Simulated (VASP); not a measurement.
Level of theory: PBE GGA, VASP's PBE PAW potentials (set 64) (plane waves; VASP).

Input for VASP

POSCAR:
```
OSi63
1
   10.9370747000     0.0000000000     0.0000000000
    0.0000000000    10.9370747000     0.0000000000
   -0.0000000000    -0.0000000000    10.9370747000
Si O
63 1
Direct
  0.5000000000   0.0000000000   0.0000000000
  0.6250000000   0.1250000000   0.1250000000
  0.7500000000   0.2500000000   0.0000000000
  0.8750000000   0.3750000000   0.1250000000
  0.7500000000   0.0000000000   0.2500000000
  0.8750000000   0.1250000000   0.3750000000
  0.0000000000   0.0000000000   0.0000000000
  0.1250000000   0.1250000000   0.1250000000
  0.2500000000   0.2500000000   0.0000000000
  0.3750000000   0.3750000000   0.1250000000
  0.5000000000   0.5000000000   0.0000000000
  0.6250000000   0.6250000000   0.1250000000
  0.7500000000   0.7500000000   0.0000000000
  0.8750000000   0.8750000000   0.1250000000
  0.2500000000   0.0000000000   0.2500000000
  0.3750000000   0.1250000000   0.3750000000
  0.5000000000   0.2500000000   0.2500000000
  0.6205650000   0.3716820000   0.3763380000
  0.7500000000   0.5000000000   0.2500000000
  0.8750000000   0.6250000000   0.3750000000
  0.5000000000   0.0000000000   0.5000000000
  0.6250000000   0.1250000000   0.6250000000
  0.7500000000   0.2500000000   0.5000000000
  0.8750000000   0.3750000000   0.6250000000
  0.7500000000   0.0000000000   0.7500000000
  0.8750000000   0.1250000000   0.8750000000
  0.0000000000   0.5000000000   0.0000000000
  0.1250000000   0.6250000000   0.1250000000
  0.2500000000   0.7500000000   0.0000000000
  0.3750000000   0.8750000000   0.1250000000
  0.0000000000   0.2500000000   0.2500000000
  0.1250000000   0.3750000000   0.3750000000
  0.2500000000   0.5000000000   0.2500000000
  0.3707220000   0.6222230000   0.3728170000
  0.5000000000   0.7500000000   0.2500000000
  0.6250000000   0.8750000000   0.3750000000
  0.0000000000   0.0000000000   0.5000000000
  0.1250000000   0.1250000000   0.6250000000
  0.2500000000   0.2500000000   0.5000000000
  0.3782640000   0.3704940000   0.6215440000
  0.6276300000   0.6222560000   0.6244680000
  0.7500000000   0.7500000000   0.5000000000
  0.8750000000   0.8750000000   0.6250000000
  0.2500000000   0.0000000000   0.7500000000
  0.3750000000   0.1250000000   0.8750000000
  0.5000000000   0.2500000000   0.7500000000
  0.6250000000   0.3750000000   0.8750000000
  0.7500000000   0.5000000000   0.7500000000
  0.8750000000   0.6250000000   0.8750000000
  0.0000000000   0.7500000000   0.2500000000
  0.1250000000   0.8750000000   0.3750000000
  0.0000000000   0.5000000000   0.5000000000
  0.1250000000   0.6250000000   0.6250000000
  0.2500000000   0.7500000000   0.5000000000
  0.3750000000   0.8750000000   0.6250000000
  0.0000000000   0.2500000000   0.7500000000
  0.1250000000   0.3750000000   0.8750000000
  0.2500000000   0.5000000000   0.7500000000
  0.3750000000   0.6250000000   0.8750000000
  0.5000000000   0.7500000000   0.7500000000
  0.6250000000   0.8750000000   0.8750000000
  0.0000000000   0.7500000000   0.7500000000
  0.1250000000   0.8750000000   0.8750000000
  0.4980750000   0.5003670000   0.4964480000
```

File KPOINTS:
```
Automatic mesh
0
Gamma
1 1 1
0 0 0
```

**INCAR**
```
# general
SYSTEM = OSi63
PREC   = Normal
ENCUT  = 400
LREAL  = Auto
LASPH  = .TRUE.
ISYM   = 0
NELECT = 256.0

# electronic loop
EDIFF  = 1E-5
NELM   = 100
NELMIN = 4
ALGO   = Fast

# smearing
ISMEAR = 0
SIGMA  = 0.05

# functional
GGA    = PE

# ions
IBRION = 2
NSW    = 60
ISIF   = 2
EDIFFG = -0.03

# output
LWAVE  = .TRUE.
LCHARG = .FALSE.
```

POTCAR, in this order: Si O (PBE.64 set). Program: vasp_gam.

The resulting files:

File OSZICAR:
```
...
RMM:   7    -0.352341475535E+03    0.78540E-06   -0.42518E-05   229   0.130E-02
  24 F= -.35234148E+03 E0= -.35231336E+03  d E =-.120751E+00
       N       E                     dE             d eps       ncg     rms          rms(c)
DAV:   1    -0.352361654284E+03   -0.20178E-01   -0.54006E+00   332   0.421E+00    0.719E-01
RMM:   2    -0.352377324632E+03   -0.15670E-01   -0.20316E-01   325   0.737E-01    0.222E-01
RMM:   3    -0.352378072728E+03   -0.74810E-03   -0.19579E-02   331   0.293E-01    0.131E-01
RMM:   4    -0.352378104224E+03   -0.31496E-04   -0.28805E-03   349   0.117E-01    0.709E-02
RMM:   5    -0.352378114500E+03   -0.10275E-04   -0.58569E-04   343   0.525E-02    0.171E-02
RMM:   6    -0.352378123537E+03   -0.90376E-05   -0.11681E-04   296   0.224E-02    0.910E-03
RMM:   7    -0.352378125813E+03   -0.22759E-05   -0.27612E-05   215   0.102E-02
  25 F= -.35237813E+03 E0= -.35235077E+03  d E =-.366503E-01
       N       E                     dE             d eps       ncg     rms          rms(c)
DAV:   1    -0.352345690310E+03    0.32433E-01   -0.16165E+01   332   0.726E+00    0.120E+00
RMM:   2    -0.352396156914E+03   -0.50467E-01   -0.61669E-01   326   0.128E+00    0.403E-01
RMM:   3    -0.352398106494E+03   -0.19496E-02   -0.59963E-02   335   0.512E-01    0.233E-01
RMM:   4    -0.352398193196E+03   -0.86701E-04   -0.89587E-03   349   0.205E-01    0.126E-01
RMM:   5    -0.352398216818E+03   -0.23622E-04   -0.17843E-03   343   0.908E-02    0.289E-02
RMM:   6    -0.352398250704E+03   -0.33887E-04   -0.38252E-04   350   0.397E-02    0.166E-02
RMM:   7    -0.352398256375E+03   -0.56705E-05   -0.86400E-05   261   0.173E-02
  26 F= -.35239826E+03 E0= -.35237753E+03  d E =-.567808E-01
       N       E                     dE             d eps       ncg     rms          rms(c)
DAV:   1    -0.352397703331E+03    0.54737E-03   -0.34350E-01   352   0.106E+00    0.175E-01
RMM:   2    -0.352398747778E+03   -0.10444E-02   -0.12744E-02   326   0.185E-01    0.546E-02
RMM:   3    -0.352398798625E+03   -0.50847E-04   -0.12606E-03   333   0.736E-02    0.334E-02
RMM:   4    -0.352398794523E+03    0.41019E-05   -0.17146E-04   334   0.291E-02    0.139E-02
RMM:   5    -0.352398796425E+03   -0.19022E-05   -0.36084E-05   219   0.130E-02
  27 F= -.35239880E+03 E0= -.35237677E+03  d E =-.573209E-01
       N       E                     dE             d eps       ncg     rms          rms(c)
DAV:   1    -0.352412099409E+03   -0.13305E-01   -0.97677E-01   352   0.198E+00    0.419E-01
RMM:   2    -0.352413977628E+03   -0.18782E-02   -0.40063E-02   327   0.403E-01    0.161E-01
RMM:   3    -0.352413971050E+03    0.65775E-05   -0.55643E-03   330   0.174E-01    0.664E-02
RMM:   4    -0.352414013200E+03   -0.42150E-04   -0.88013E-04   344   0.718E-02    0.371E-02
RMM:   5    -0.352414023088E+03   -0.98883E-05   -0.18392E-04   339   0.325E-02    0.119E-02
RMM:   6    -0.352414026583E+03   -0.34946E-05   -0.40277E-05   239   0.144E-02
  28 F= -.35241403E+03 E0= -.35239928E+03  d E =-.152302E-01
       N       E                     dE             d eps       ncg     rms          rms(c)
DAV:   1    -0.352416452519E+03   -0.24294E-02   -0.55795E-01   352   0.149E+00    0.290E-01
RMM:   2    -0.352418083410E+03   -0.16309E-02   -0.23043E-02   328   0.305E-01    0.113E-01
RMM:   3    -0.352418119467E+03   -0.36057E-04   -0.29339E-03   331   0.130E-01    0.521E-02
RMM:   4    -0.352418137792E+03   -0.18325E-04   -0.49375E-04   337   0.547E-02    0.259E-02
RMM:   5    -0.352418144930E+03   -0.71382E-05   -0.10108E-04   315   0.239E-02    0.722E-03
RMM:   6    -0.352418146855E+03   -0.19250E-05   -0.19453E-05   206   0.105E-02
  29 F= -.35241815E+03 E0= -.35240874E+03  d E =-.193504E-01
       N       E                     dE             d eps       ncg     rms          rms(c)
DAV:   1    -0.352423432444E+03   -0.52875E-02   -0.15819E-01   344   0.817E-01    0.188E-01
RMM:   2    -0.352423980818E+03   -0.54837E-03   -0.75106E-03   329   0.194E-01    0.780E-02
RMM:   3    -0.352424014115E+03   -0.33297E-04   -0.12375E-03   331   0.863E-02    0.333E-02
RMM:   4    -0.352424030701E+03   -0.16585E-04   -0.23820E-04   353   0.377E-02    0.199E-02
RMM:   5    -0.352424033338E+03   -0.26375E-05   -0.39279E-05   244   0.157E-02
  30 F= -.35242403E+03 E0= -.35241599E+03  d E =-.588648E-02
       N       E                     dE             d eps       ncg     rms          rms(c)
DAV:   1    -0.352424941886E+03   -0.91119E-03   -0.79474E-02   344   0.578E-01    0.131E-01
RMM:   2    -0.352425232851E+03   -0.29096E-03   -0.38099E-03   329   0.138E-01    0.546E-02
RMM:   3    -0.352425254537E+03   -0.21686E-04   -0.63184E-04   331   0.618E-02    0.241E-02
RMM:   4    -0.352425263343E+03   -0.88060E-05   -0.12365E-04   343   0.271E-02    0.141E-02
RMM:   5    -0.352425264725E+03   -0.13825E-05   -0.20270E-05   202   0.114E-02
  31 F= -.35242526E+03 E0= -.35241811E+03  d E =-.711787E-02
       N       E                     dE             d eps       ncg     rms          rms(c)
DAV:   1    -0.352427693741E+03   -0.24304E-02   -0.17843E-01   328   0.851E-01    0.140E-01
RMM:   2    -0.352428230749E+03   -0.53701E-03   -0.65107E-03   333   0.162E-01    0.567E-02
RMM:   3    -0.352428277209E+03   -0.46459E-04   -0.85774E-04   334   0.688E-02    0.318E-02
RMM:   4    -0.352428283902E+03   -0.66930E-05   -0.15783E-04   343   0.296E-02    0.141E-02
RMM:   5    -0.352428285614E+03   -0.17123E-05   -0.25463E-05   208   0.128E-02
  32 F= -.35242829E+03 E0= -.35242024E+03  d E =-.302089E-02
       N       E                     dE             d eps       ncg     rms          rms(c)
DAV:   1    -0.352428692349E+03   -0.40845E-03   -0.12008E-01   340   0.698E-01    0.114E-01
RMM:   2    -0.352429057000E+03   -0.36465E-03   -0.44222E-03   333   0.133E-01    0.465E-02
RMM:   3    -0.352429089917E+03   -0.32917E-04   -0.59315E-04   335   0.571E-02    0.263E-02
RMM:   4    -0.352429094501E+03   -0.45844E-05   -0.10573E-04   337   0.245E-02    0.117E-02
RMM:   5    -0.352429095588E+03   -0.10869E-05   -0.17775E-05   203   0.107E-02
  33 F= -.35242910E+03 E0= -.35242027E+03  d E =-.383086E-02
       N       E                     dE             d eps       ncg     rms          rms(c)
DAV:   1    -0.352430513697E+03   -0.14192E-02   -0.14672E-01   332   0.785E-01    0.141E-01
RMM:   2    -0.352431029772E+03   -0.51608E-03   -0.61843E-03   327   0.167E-01    0.572E-02
RMM:   3    -0.352431065886E+03   -0.36114E-04   -0.84292E-04   329   0.717E-02    0.312E-02
RMM:   4    -0.352431073811E+03   -0.79251E-05   -0.16439E-04   348   0.311E-02    0.164E-02
RMM:   5    -0.352431075397E+03   -0.15858E-05   -0.28531E-05   226   0.134E-02
  34 F= -.35243108E+03 E0= -.35242235E+03  d E =-.197981E-02
       N       E                     dE             d eps       ncg     rms          rms(c)
DAV:   1    -0.352431165426E+03   -0.91615E-04   -0.26048E-02   352   0.331E-01    0.588E-02
RMM:   2    -0.352431259030E+03   -0.93604E-04   -0.11128E-03   328   0.711E-02    0.238E-02
RMM:   3    -0.352431266688E+03   -0.76577E-05   -0.15748E-04   329   0.310E-02    0.135E-02
RMM:   4    -0.352431268082E+03   -0.13940E-05   -0.29290E-05   219   0.135E-02
  35 F= -.35243127E+03 E0= -.35242258E+03  d E =-.217249E-02
       N       E                     dE             d eps       ncg     rms          rms(c)
DAV:   1    -0.352431783097E+03   -0.51641E-03   -0.10277E-01   332   0.647E-01    0.111E-01
RMM:   2    -0.352432177231E+03   -0.39413E-03   -0.43381E-03   327   0.132E-01    0.414E-02
RMM:   3    -0.352432209224E+03   -0.31993E-04   -0.58444E-04   334   0.568E-02    0.241E-02
RMM:   4    -0.352432211709E+03   -0.24855E-05   -0.97571E-05   321   0.240E-02
  36 F= -.35243221E+03 E0= -.35242378E+03  d E =-.943628E-03
```

### OUTCAR
```
------------------------ aborting loop because EDIFF is reached ----------------------------------------
  FORCE on cell =-STRESS in cart. coord.  units (eV):
  Direction    XX          YY          ZZ          XY          YZ          ZX
  --------------------------------------------------------------------------------------
  Total      -23.1110514    -23.3274263    -23.6587972     -0.5123174     -1.6515668     -1.3429968
  in kB      -28.3026271    -28.5676077    -28.9734164     -0.6274023     -2.0225683     -1.6446823
  external PRESSURE =     -28.6145504 kB  Pullay stress =       0.0000000 kB
  volume of cell :     1308.29
      direct lattice vectors                 reciprocal lattice vectors
    10.937074700  0.000000000  0.000000000     0.091432127  0.000000000  0.000000000
     0.000000000 10.937074700  0.000000000     0.000000000  0.091432127  0.000000000
     0.000000000  0.000000000 10.937074700     0.000000000  0.000000000  0.091432127
 POSITION                                       TOTAL-FORCE (eV/Angst)
 -----------------------------------------------------------------------------------
      5.46062      0.00388      0.00846         0.005712      0.007961     -0.004887
      6.84487      1.38284      1.38568        -0.007736      0.000203      0.002402
      8.18616      2.73376     10.93571         0.003197     -0.011823      0.002434
      9.53099      4.11870      1.41332        -0.002395     -0.003374      0.000525
      8.18664     10.93260      2.74062         0.000680      0.006829     -0.005310
      9.52485      1.41857      4.12561        -0.001158     -0.004682     -0.002927
     10.93059     10.93033     10.93136        -0.000544     -0.000886      0.002027
      1.36749      1.36872      1.37574         0.002382     -0.002274      0.003555
      2.71755      2.71738     10.90778         0.001947     -0.001630     -0.004461
      4.09267      4.09042      1.35380        -0.001497     -0.003071      0.003916
      5.45817      5.45781     10.93462         0.007953      0.006404     -0.008947
      6.85315      6.85195      1.37643        -0.000362      0.006665      0.003454
      8.21244      8.20853      0.00781        -0.002951      0.009512     -0.001663
      9.58653      9.58395      1.39399         0.001960      0.006590      0.006516
      2.72201     10.90228      2.72681         0.003619     -0.002310     -0.000586
      4.09517      1.36002      4.09200        -0.000101     -0.008207      0.004513
      5.44765      2.73252      2.73159        -0.002600      0.011659      0.008768
      6.58436      4.22047      4.19712        -0.001118     -0.006266      0.001667
      8.10493      5.46773      2.80605         0.003943     -0.003898      0.005538
      9.56329      6.83918      4.12397         0.008787      0.004143     -0.006288
      5.45700     10.93171      5.46010         0.001211      0.003286     -0.002678
      6.84682      1.38227      6.84944        -0.000814     -0.004130      0.010179
      8.09269      2.81699      5.47020        -0.001874      0.004975     -0.008054
      9.56110      4.12538      6.83884         0.014731     -0.003247      0.005922
      8.20768      0.00647      8.20558         0.004184     -0.000006      0.003685
      9.58432      1.39120      9.58202         0.001261      0.006217     -0.004043
      0.00759      5.45963      0.00824         0.002504      0.000755     -0.006527
      1.38431      6.84378      1.38782         0.001817     -0.012099      0.006225
      2.73128      8.18638     10.93700         0.004718     -0.003158     -0.000844
      4.11961      9.52851      1.41360        -0.007008      0.002845      0.000449
     10.90301      2.72388      2.73026        -0.002394     -0.006952     -0.007292
      1.36548      4.09481      4.09272        -0.012184      0.000758     -0.001254
      2.73799      5.44783      2.73365         0.010807      0.003292      0.006008
      4.22921      6.58121      4.20002        -0.014013     -0.001411      0.003721
      5.46877      8.10534      2.80858         0.000948      0.002842     -0.006945
      6.84298      9.56488      4.12313         0.001041      0.004290     -0.001628
      0.01022      0.00586      5.46036         0.001669      0.000660      0.002981
      1.38834      1.39026      6.84308         0.002181      0.002160     -0.009551
      2.74543      2.74434      5.45004         0.009160     -0.000330     -0.000935
      4.21567      4.21001      6.61015        -0.001709      0.009088     -0.013790
      6.93983      6.94438      6.95580        -0.012920     -0.020068     -0.016503
      8.21547      8.21578      5.48272        -0.002991     -0.002289      0.000245
      9.59734      9.59426      6.85520        -0.005584      0.001451      0.006457
      2.73458     10.93264      8.18420         0.005222      0.003393      0.000576
      4.11698      1.41051      9.53145         0.002189     -0.002369     -0.003132
      5.46612      2.80824      8.11428         0.003220      0.001995     -0.004968
      6.84546      4.12209      9.56786         0.003488     -0.003373      0.011476
      8.22269      5.48268      8.22696        -0.006013      0.001393      0.001764
      9.60260      6.85982      9.59674        -0.002580     -0.002861      0.005632
     10.93227      8.18473      2.74306         0.007692     -0.001924     -0.003100
      1.42481      9.51988      4.12498        -0.012988     -0.002502     -0.000972
     10.93229      5.45587      5.45888         0.002888      0.004759      0.000689
      1.38428      6.84507      6.84762        -0.001504      0.006160      0.007412
      2.82332      8.09055      5.47086        -0.000212     -0.001762     -0.010291
      4.12458      9.56383      6.84096         0.000846      0.005015      0.006310
     10.92984      2.73874      8.18405         0.007252     -0.005066      0.003048
      1.41474      4.11675      9.52972        -0.009948     -0.001714     -0.004717
      2.81038      5.46612      8.11086         0.005776     -0.000066      0.005187
      4.12116      6.84365      9.57011        -0.004343      0.003775      0.004550
      5.47936      8.22450      8.22988         0.005503      0.004938      0.005593
      6.86284      9.59939      9.59868         0.000534     -0.005399     -0.001952
      0.00802      8.20671      8.20569         0.002196     -0.000849     -0.003220
      1.39175      9.58301      9.58132         0.000621      0.010485      0.005415
      5.12123      5.10996      5.04657        -0.024298     -0.014504     -0.001369
 -----------------------------------------------------------------------------------
    total drift:                                0.024407      0.020067      0.022450
  FREE ENERGIE OF THE ION-ELECTRON SYSTEM (eV)
  ---------------------------------------------------
  free  energy   TOTEN  =      -352.4322117094 eV

  energy  without entropy=     -352.4153391696  energy(sigma->0) =     -352.42377544

 reached required accuracy - stopping structural energy minimisation
```
(Selected blocks of OUTCAR.)

File CONTCAR:
```
OSi63
   1.00000000000000
    10.9370747000000001    0.0000000000000000    0.0000000000000000
     0.0000000000000000   10.9370747000000001    0.0000000000000000
     0.0000000000000000    0.0000000000000000   10.9370747000000001
  Si              O
    63     1
Direct
     0.4992760344475074    0.0003548250958570    0.0007733054956661
     0.6258406351815046    0.1264363866920532    0.1266953625114515
     0.7484784541340864    0.2499533576226189    0.9998750325368201
     0.8714389402061354    0.3765814265176349    0.1292226673373430
     0.7485221880057397    0.9995912500913887    0.2505805535038372
     0.8708769822985126    0.1297025018247014    0.3772130615871170
     0.9994071396793773    0.9993830029893654    0.9994775436048952
     0.1250323030171397    0.1251447671773955    0.1257867368176746
     0.2484712498621698    0.2484554406616468    0.9973212740747418
     0.3742014651754290    0.3739957824161574    0.1237805981970143
     0.4990525266456236    0.4990195076271078    0.9997754687089436
     0.6265978888128629    0.6264881199828363    0.1258496753948994
     0.7508812210659199    0.7505233118811778    0.0007137234442180
     0.8765163870416119    0.8762810125235280    0.1274552755151797
     0.2488794837587383    0.9968182870772122    0.2493182978163047
     0.3744301152824512    0.1243490801905345    0.3741405404793158
     0.4980904453149512    0.2498397979504358    0.2497551347813642
     0.6020221239622321    0.3858869344343607    0.3837518827718405
     0.7410513764528210    0.4999261853491794    0.2565632304020060
     0.8743923777643661    0.6253210792623213    0.3770632270919893
     0.4989454833468324    0.9995095904187792    0.4992281940474789
     0.6260190223634452    0.1263839743225511    0.6262586513032246
     0.7399314834031108    0.2575633592598388    0.5001524374329239
     0.8741918305478550    0.3771919833853341    0.6252901357395906
     0.7504454631743963    0.0005917229603231    0.7502538261860058
     0.8763144674764800    0.1272000786221121    0.8761043358081452
     0.0006941246750134    0.4991855671376579    0.0007533232557257
     0.1265708614681474    0.6257414467549888    0.1268916819740840
     0.2497265407757039    0.7484980207196212    0.9999932555526000
     0.3766649075634670    0.8712117331062614    0.1292482278323124
     0.9968850833271068    0.2490504390009606    0.2496335499599686
     0.1248483396398650    0.3743975289643180    0.3742057733050954
     0.2503400720144078    0.4981069339653583    0.2499436775234051
     0.3866856270284715    0.6017337068669414    0.3840169876910559
     0.5000212492283118    0.7410884818434070    0.2567946975476314
     0.6256683522982199    0.8745371553028681    0.3769868639120615
     0.0009342810198509    0.0005353372642767    0.4992526456305340
     0.1269389844091918    0.1271146161580887    0.6256777946164952
     0.2510205008603087    0.2509207249437141    0.4983089496483522
     0.3854477728046290    0.3849299474140114    0.6043801206580252
     0.6345234857482588    0.6349394182901757    0.6359839783535570
     0.7511580688994413    0.7511861131019983    0.5012967614135400
     0.8775050108666250    0.8772233518546118    0.6267857211534712
     0.2500284057338099    0.9995943392566479    0.7482991191011240
     0.3764242060820106    0.1289660507722816    0.8714803550856608
     0.4997793107654450    0.2567631036503651    0.7419054731181819
     0.6258948143199223    0.3768917885150238    0.8748094497510216
     0.7518183391945977    0.5012931780677925    0.7522082180366763
     0.8779860155047363    0.6272078821249022    0.8774502183046142
     0.9995605061625012    0.7483474685325177    0.2508039403049034
     0.1302730991141106    0.8704228840053477    0.3771555351386606
     0.9995622563907340    0.4988419586972797    0.4991171011900633
     0.1265678039255400    0.6258597089648261    0.6260927721068671
     0.2581419904018109    0.7397359314610550    0.5002120943990518
     0.3771193177463837    0.8744414622002143    0.6254838155467601
     0.9993383890466223    0.2504084335052934    0.7482851384763806
     0.1293523471925620    0.3764029689829572    0.8713223085477619
     0.2569591215289133    0.4997791082120525    0.7415930116437540
     0.3768067467274715    0.6257296547075410    0.8750156775683702
     0.5009897320505889    0.7519838917161209    0.7524756493531913
     0.6274843705033797    0.8776929260065905    0.8776273292093189
     0.0007330382823695    0.7503566068863678    0.7502640408443131
     0.1272509512847659    0.8761951716948966    0.8760406578477630
     0.4682448869934098    0.4672141930142125    0.4614189118076509
```

At this cut-off the stress carries a Pulay error, which pulls relaxed volumes low. The cell is charged, with a uniform compensating background. The supercell is sampled at Γ alone, which is coarse: total energies, pressure and levels can be off, energies of defects by several tenths of an eV.

The cell is a supercell with a defect, built from Si (diamond): O_Si, charge +2. The run is not spin-polarised, so no state with unpaired spins was tried.
